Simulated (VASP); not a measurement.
Crystal: TaAlO3.

```
CELL_PARAMETERS angstrom
2.70000 1.55885 4.46667
-2.70000 1.55885 4.46667
0.00000 -3.11769 4.46667
ATOMIC_POSITIONS crystal
Ta 0.25000 0.25000 0.25000
Ta 0.75000 0.75000 0.75000
Al 0.00000 0.00000 0.00000
Al 0.50000 0.50000 0.50000
O 0.75000 0.32000 0.18000
O 0.32000 0.18000 0.75000
O 0.18000 0.75000 0.32000
O 0.25000 0.68000 0.82000
O 0.68000 0.82000 0.25000
O 0.82000 0.25000 0.68000
```

The cell was built by a generator and needn't be a form met in nature.

```yaml
Program: VASP 6.6.1
Task: relaxation of cell and atoms
Functional: PBE
Potentials_or_basis: VASP PAW PBE potentials, release 64 (Ta_pv, Al, O)
Cutoff: 520 eV
k_mesh: 3 × 3 × 3
Occupations: gaussian, width 0.15 eV
Spin: no spin polarisation
```

At the start: pressure -23.6 GPa; volume 11.28 Å³/atom.

Task: How do energy, volume and symmetry change on relaxing?

Result: Over 10 steps the energy falls by 204.3 meV/atom and the volume is 10.18 Å³/atom (-9.8 %); space group R-3c (No. 167, to 0.05 Å).

The path:
```
step  energy change (eV)  largest force (eV/Å)  pressure (GPa)  volume (Å³)
   1              0.0000                1.3415          -23.61       112.80
   2             -0.5683                0.3896           34.58        87.77
   3             -1.4822                1.0466            1.89        97.56
   4             -1.4830                1.0365            2.67        97.27
   5             -1.7636                0.7290            3.40        97.80
   6             -1.9596                0.0083            6.12        98.60
   7             -1.9508                0.2438           -7.31       105.46
   8             -2.0271                0.1195           -0.79       101.86
   9             -2.0369                0.0448           -0.51       101.82
  10             -2.0431                0.0395           -0.01       101.77
```

Final structure:
```cif
data_structure
_symmetry_space_group_name_H-M 'P 1'
_symmetry_Int_Tables_number 1
_cell_length_a 5.2523
_cell_length_b 5.2523
_cell_length_c 5.2523
_cell_angle_alpha 59.706
_cell_angle_beta 59.706
_cell_angle_gamma 59.706
_cell_volume 101.77
loop_
_atom_site_label
_atom_site_type_symbol
_atom_site_fract_x
_atom_site_fract_y
_atom_site_fract_z
_atom_site_occupancy
Ta1 Ta 0.25000 0.25000 0.25000 1
Ta2 Ta 0.75000 0.75000 0.75000 1
Al1 Al 0.00000 0.00000 0.00000 1
Al2 Al 0.50000 0.50000 0.50000 1
O1 O 0.75000 0.35802 0.14198 1
O2 O 0.35802 0.14198 0.75000 1
O3 O 0.14198 0.75000 0.35802 1
O4 O 0.25000 0.64198 0.85802 1
O5 O 0.64198 0.85802 0.25000 1
O6 O 0.85802 0.25000 0.64198 1
```

Caveat: the k mesh is coarse (spacing up to 0.47 Å⁻¹), so the values aren't converged.

The PBE cell relaxation behind this (10 atoms in its input) took 4.4 min of wall time on one MPI rank of Intel Xeon Platinum 8259CL (Skylake/Cascade Lake). The command was `mpirun -np 1 vasp_std > vasp.out`. The host was shared, so the time is rough.
